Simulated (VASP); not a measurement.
OSZICAR of a VASP run on Ti24FO47:

File OSZICAR:
```
...
       N       E                     dE             d eps       ncg     rms          rms(c)
DAV:   1    -0.631435949165E+03   -0.16300E-01   -0.56891E+00   954   0.565E+00    0.699E-01
RMM:   2    -0.631442996589E+03   -0.70474E-02   -0.17268E-01   944   0.119E+00    0.864E-01
RMM:   3    -0.631445397996E+03   -0.24014E-02   -0.46994E-02  1027   0.528E-01    0.458E-01
RMM:   4    -0.631443645621E+03    0.17524E-02   -0.91962E-03   967   0.250E-01    0.374E-01
RMM:   5    -0.631443096927E+03    0.54869E-03   -0.74254E-03   977   0.205E-01    0.190E-01
RMM:   6    -0.631442841756E+03    0.25517E-03   -0.16726E-03   961   0.107E-01    0.112E-01
RMM:   7    -0.631442675218E+03    0.16654E-03   -0.11810E-03  1016   0.676E-02    0.656E-02
RMM:   8    -0.631442698706E+03   -0.23488E-04   -0.53645E-04  1054   0.406E-02    0.328E-02
RMM:   9    -0.631442692114E+03    0.65913E-05   -0.82011E-05   832   0.222E-02
   8 F= -.63144269E+03 E0= -.63142750E+03  d E =-.230488E-01  mag=     1.0000
       N       E                     dE             d eps       ncg     rms          rms(c)
DAV:   1    -0.631443181110E+03   -0.48240E-03   -0.20282E-01  1008   0.107E+00    0.136E-01
RMM:   2    -0.631443418810E+03   -0.23770E-03   -0.62544E-03   944   0.226E-01    0.166E-01
RMM:   3    -0.631443516207E+03   -0.97396E-04   -0.17438E-03  1031   0.998E-02    0.867E-02
RMM:   4    -0.631443461534E+03    0.54673E-04   -0.34937E-04   966   0.485E-02    0.785E-02
RMM:   5    -0.631443442992E+03    0.18542E-04   -0.26623E-04   980   0.392E-02    0.394E-02
RMM:   6    -0.631443433010E+03    0.99815E-05   -0.63533E-05   827   0.207E-02
   9 F= -.63144343E+03 E0= -.63142814E+03  d E =-.237897E-01  mag=     1.0000
       N       E                     dE             d eps       ncg     rms          rms(c)
DAV:   1    -0.631445789097E+03   -0.23461E-02   -0.26292E+00   936   0.384E+00    0.422E-01
RMM:   2    -0.631450038448E+03   -0.42494E-02   -0.80666E-02   946   0.800E-01    0.590E-01
RMM:   3    -0.631451217503E+03   -0.11791E-02   -0.19514E-02  1023   0.348E-01    0.313E-01
RMM:   4    -0.631450609803E+03    0.60770E-03   -0.39296E-03   971   0.168E-01    0.292E-01
RMM:   5    -0.631450372206E+03    0.23760E-03   -0.27997E-03   993   0.133E-01    0.162E-01
RMM:   6    -0.631450285501E+03    0.86704E-04   -0.81668E-04   955   0.723E-02    0.990E-02
RMM:   7    -0.631450189203E+03    0.96298E-04   -0.36073E-04  1005   0.423E-02    0.655E-02
RMM:   8    -0.631450187717E+03    0.14863E-05   -0.32333E-04  1012   0.325E-02    0.350E-02
RMM:   9    -0.631450187301E+03    0.41654E-06   -0.57079E-05   760   0.199E-02
  10 F= -.63145019E+03 E0= -.63143484E+03  d E =-.675429E-02  mag=     1.0000
       N       E                     dE             d eps       ncg     rms          rms(c)
DAV:   1    -0.631450194286E+03   -0.65686E-05   -0.25332E-03  1062   0.119E-01    0.285E-02
RMM:   2    -0.631450192689E+03    0.15971E-05   -0.12607E-04   950   0.295E-02    0.268E-02
RMM:   3    -0.631450195113E+03   -0.24243E-05   -0.36229E-05   660   0.146E-02    0.113E-02
RMM:   4    -0.631450194930E+03    0.18290E-06   -0.10332E-05   550   0.993E-03
  11 F= -.63145019E+03 E0= -.63143487E+03  d E =-.676192E-02  mag=     1.0000
       N       E                     dE             d eps       ncg     rms          rms(c)
DAV:   1    -0.631450446179E+03   -0.25107E-03   -0.18298E+00   936   0.324E+00    0.284E-01
RMM:   2    -0.631453695494E+03   -0.32493E-02   -0.46077E-02   942   0.600E-01    0.327E-01
RMM:   3    -0.631454391920E+03   -0.69643E-03   -0.10481E-02  1003   0.263E-01    0.155E-01
RMM:   4    -0.631454234210E+03    0.15771E-03   -0.20404E-03   976   0.123E-01    0.155E-01
RMM:   5    -0.631454109394E+03    0.12482E-03   -0.88237E-04   969   0.819E-02    0.763E-02
RMM:   6    -0.631454084629E+03    0.24765E-04   -0.37610E-04   958   0.477E-02    0.398E-02
RMM:   7    -0.631454083134E+03    0.14947E-05   -0.10319E-04   895   0.243E-02    0.262E-02
RMM:   8    -0.631454082248E+03    0.88630E-06   -0.53848E-05   742   0.150E-02
  12 F= -.63145408E+03 E0= -.63143883E+03  d E =-.388732E-02  mag=     1.0000
       N       E                     dE             d eps       ncg     rms          rms(c)
DAV:   1    -0.631453950090E+03    0.13304E-03   -0.18778E-01  1008   0.104E+00    0.947E-02
RMM:   2    -0.631454293863E+03   -0.34377E-03   -0.47626E-03   942   0.193E-01    0.108E-01
RMM:   3    -0.631454368720E+03   -0.74857E-04   -0.10888E-03  1002   0.848E-02    0.515E-02
RMM:   4    -0.631454354865E+03    0.13855E-04   -0.22463E-04   964   0.409E-02    0.523E-02
RMM:   5    -0.631454343331E+03    0.11534E-04   -0.94799E-05   929   0.270E-02    0.261E-02
RMM:   6    -0.631454340969E+03    0.23627E-05   -0.38922E-05   717   0.156E-02
  13 F= -.63145434E+03 E0= -.63143909E+03  d E =-.414604E-02  mag=     1.0000
       N       E                     dE             d eps       ncg     rms          rms(c)
DAV:   1    -0.631453425306E+03    0.91803E-03   -0.14312E+00   936   0.288E+00    0.269E-01
RMM:   2    -0.631455923544E+03   -0.24982E-02   -0.39555E-02   942   0.560E-01    0.329E-01
RMM:   3    -0.631456541326E+03   -0.61778E-03   -0.91602E-03  1012   0.246E-01    0.159E-01
RMM:   4    -0.631456373997E+03    0.16733E-03   -0.17968E-03   986   0.114E-01    0.156E-01
RMM:   5    -0.631456287635E+03    0.86362E-04   -0.97730E-04   985   0.834E-02    0.864E-02
RMM:   6    -0.631456256924E+03    0.30711E-04   -0.31447E-04   971   0.464E-02    0.460E-02
RMM:   7    -0.631456234912E+03    0.22012E-04   -0.15354E-04   963   0.262E-02    0.237E-02
RMM:   8    -0.631456237846E+03   -0.29342E-05   -0.47287E-05   715   0.130E-02
  14 F= -.63145624E+03 E0= -.63144093E+03  d E =-.189688E-02  mag=     1.0000
       N       E                     dE             d eps       ncg     rms          rms(c)
DAV:   1    -0.631456231166E+03    0.37460E-05   -0.10113E-02  1116   0.242E-01    0.205E-02
RMM:   2    -0.631456249557E+03   -0.18391E-04   -0.29288E-04   940   0.476E-02    0.243E-02
RMM:   3    -0.631456252702E+03   -0.31451E-05   -0.60175E-05   815   0.206E-02    0.122E-02
RMM:   4    -0.631456251077E+03    0.16243E-05   -0.11577E-05   553   0.972E-03
  15 F= -.63145625E+03 E0= -.63144094E+03  d E =-.191011E-02  mag=     1.0000
       N       E                     dE             d eps       ncg     rms          rms(c)
DAV:   1    -0.631456129296E+03    0.12341E-03   -0.82954E-01   936   0.219E+00    0.193E-01
RMM:   2    -0.631457600099E+03   -0.14708E-02   -0.20329E-02   942   0.403E-01    0.227E-01
RMM:   3    -0.631457902731E+03   -0.30263E-03   -0.48915E-03   997   0.182E-01    0.104E-01
RMM:   4    -0.631457840909E+03    0.61822E-04   -0.96455E-04   990   0.848E-02    0.101E-01
RMM:   5    -0.631457787633E+03    0.53276E-04   -0.39194E-04   964   0.539E-02    0.521E-02
RMM:   6    -0.631457776669E+03    0.10964E-04   -0.15428E-04   963   0.322E-02    0.247E-02
RMM:   7    -0.631457774758E+03    0.19105E-05   -0.45216E-05   714   0.152E-02
  16 F= -.63145777E+03 E0= -.63144240E+03  d E =-.152368E-02  mag=     1.0000
       N       E                     dE             d eps       ncg     rms          rms(c)
DAV:   1    -0.631457626227E+03    0.15044E-03   -0.13399E-01  1008   0.883E-01    0.821E-02
RMM:   2    -0.631457872829E+03   -0.24660E-03   -0.33794E-03   942   0.164E-01    0.940E-02
RMM:   3    -0.631457925973E+03   -0.53144E-04   -0.83015E-04  1001   0.741E-02    0.439E-02
RMM:   4    -0.631457916602E+03    0.93706E-05   -0.16260E-04   978   0.349E-02    0.425E-02
RMM:   5    -0.631457908907E+03    0.76949E-05   -0.70698E-05   929   0.226E-02
  17 F= -.63145791E+03 E0= -.63144248E+03  d E =-.165783E-02  mag=     1.0000
       N       E                     dE             d eps       ncg     rms          rms(c)
DAV:   1    -0.631457839405E+03    0.77197E-04   -0.64627E-01   936   0.192E+00    0.169E-01
RMM:   2    -0.631458902738E+03   -0.10633E-02   -0.14968E-02   942   0.349E-01    0.163E-01
RMM:   3    -0.631459160419E+03   -0.25768E-03   -0.36440E-03  1006   0.150E-01    0.806E-02
RMM:   4    -0.631459109342E+03    0.51078E-04   -0.67607E-04  1021   0.679E-02    0.687E-02
RMM:   5    -0.631459079776E+03    0.29566E-04   -0.24920E-04   973   0.442E-02    0.387E-02
RMM:   6    -0.631459073937E+03    0.58382E-05   -0.83125E-05   920   0.256E-02
  18 F= -.63145907E+03 E0= -.63144367E+03  d E =-.116503E-02  mag=     1.0000
       N       E                     dE             d eps       ncg     rms          rms(c)
DAV:   1    -0.631458663482E+03    0.41629E-03   -0.28896E-01   936   0.128E+00    0.114E-01
RMM:   2    -0.631459160472E+03   -0.49699E-03   -0.69822E-03   941   0.239E-01    0.108E-01
RMM:   3    -0.631459289323E+03   -0.12885E-03   -0.17528E-03  1019   0.102E-01    0.539E-02
RMM:   4    -0.631459266107E+03    0.23216E-04   -0.30692E-04  1024   0.457E-02    0.480E-02
RMM:   5    -0.631459251031E+03    0.15076E-04   -0.12506E-04   962   0.303E-02    0.154E-02
RMM:   6    -0.631459249350E+03    0.16814E-05   -0.29825E-05   612   0.154E-02
  19 F= -.63145925E+03 E0= -.63144385E+03  d E =-.134044E-02  mag=     1.0000
       N       E                     dE             d eps       ncg     rms          rms(c)
DAV:   1    -0.631459143375E+03    0.10766E-03   -0.48724E-01   936   0.165E+00    0.159E-01
RMM:   2    -0.631459972681E+03   -0.82931E-03   -0.11522E-02   942   0.309E-01    0.176E-01
RMM:   3    -0.631460163110E+03   -0.19043E-03   -0.30509E-03  1010   0.135E-01    0.885E-02
RMM:   4    -0.631460104007E+03    0.59103E-04   -0.54363E-04  1001   0.624E-02    0.765E-02
RMM:   5    -0.631460067584E+03    0.36423E-04   -0.22935E-04   974   0.407E-02    0.368E-02
RMM:   6    -0.631460061466E+03    0.61189E-05   -0.75017E-05   906   0.230E-02
  20 F= -.63146006E+03 E0= -.63144478E+03  d E =-.812116E-03  mag=     1.0000
```

### Question
Which electronic solver shows in the log?

### Answer
It is blocked Davidson (ALGO = Normal, or the opening steps of other solvers) and then RMM-DIIS (ALGO = Fast or VeryFast). The INCAR had ALGO = Fast.

### Question
How was spin treated?

### Answer
Collinear spin (ISPIN = 2): the summary line carries one mag value, 1.00 μB in the cell.

### Question
Can the final energy be trusted as converged?

### Answer
Self-consistency was reached. It stopped with EDIFF = 1E-5, NELM = 100, NSW = 60 and EDIFFG = -0.03 after 20 ionic steps (PBE GGA, plane waves, VASP's PBE PAW potentials (set 64)).  The supercell is sampled at Γ alone, which is coarse: total energies, pressure and levels can be off, energies of defects by several tenths of an eV. The run has a spin-polarised start.

The cell is a neutral supercell of rutile TiO2 with one oxygen replaced by fluorine, relaxed at fixed cell. The donor's extra electron is spread over the Ti sites; PBE without a U tends to favour this over a localised Ti³⁺ polaron. The total moment is imposed (NUPDOWN), so this need not be the lowest spin state.
